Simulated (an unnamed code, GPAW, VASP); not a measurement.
## One structure in several programs: SrCl2 (P1, 3 atoms in the cell)

Self-consistent single point.

```xyz
3
Lattice="0.0000 3.4900 3.4900 3.4900 0.0000 3.4900 3.4900 3.4900 0.0000" Properties=species:S:1:pos:R:3 pbc="T T T"
Sr    -0.0228    -0.0011    -0.0406
Cl     1.7643     1.7074     1.7397
Cl     5.2385     5.2737     5.2809
```

All programs got the same cell, k-point mesh and kind of occupations (in the unnamed code's words: kpoints.mp_grid.grid = 4 4 4; scf.occupations.method = fermi_dirac; scf.occupations.width = 0.0037 Ry); potentials, basis and cutoffs are each program's usual ones.

```tsv
code	model	pressure (GPa)	largest force (eV/Å)	gap on the mesh (eV)	cutoff
unnamed code	PBE, default PAW files	1.04	0.262	5.322	default
VASP	PBE, VASP's PBE PAW potentials (set 64)	0.86	0.264	5.312	300 eV
GPAW	PBE, GPAW PAW datasets PBE (gpaw-data 1.0.1)	1.05	0.265	5.323	550 eV
```

Size of the force on each atom (eV/Å): Sizes of forces hide their directions.

```
code      Sr1    Cl2    Cl3
------  -----  -----  -----
unnamed  0.210  0.185  0.262
VASP    0.215  0.186  0.264
GPAW    0.216  0.187  0.265
```

Gaps are read on the mesh.

The spread over the programs that give each value: pressure within 0.19 GPa; largest force within 0.004 eV/Å; gap on the mesh within 0.011 eV.

The starting cell has typed, rounded lattice constants, without a prior relaxation at this level. Its atoms were displaced at random from the sites of space group no. 225.

**Question.** Why do the programs differ, and what cannot be compared?

**Answer.** Differences of this kind can come from the potentials, where these differ, and from what each basis and cutoff leave unconverged. The zero of total energies and Fermi levels follows the potentials and each program's conventions, so they are not compared here. The unnamed code's pressure is given at a fixed set of plane waves, as the other plane-wave codes print theirs. The unnamed code's smearing width was typed in Ry to four decimals, so it matches the others to a few per cent.

VASP's run is marked for a possible Pulay error in its stress at this cutoff; no cutoff test was made.

Left out of this page: Quantum ESPRESSO, CP2K, Elk, FLEUR and SIESTA (not drawn, or without a comparable value); ABINIT (with a known weakness of the program).

The unnamed code is a quantum-chemistry and plane-wave program.

Keys are those of the unnamed code.
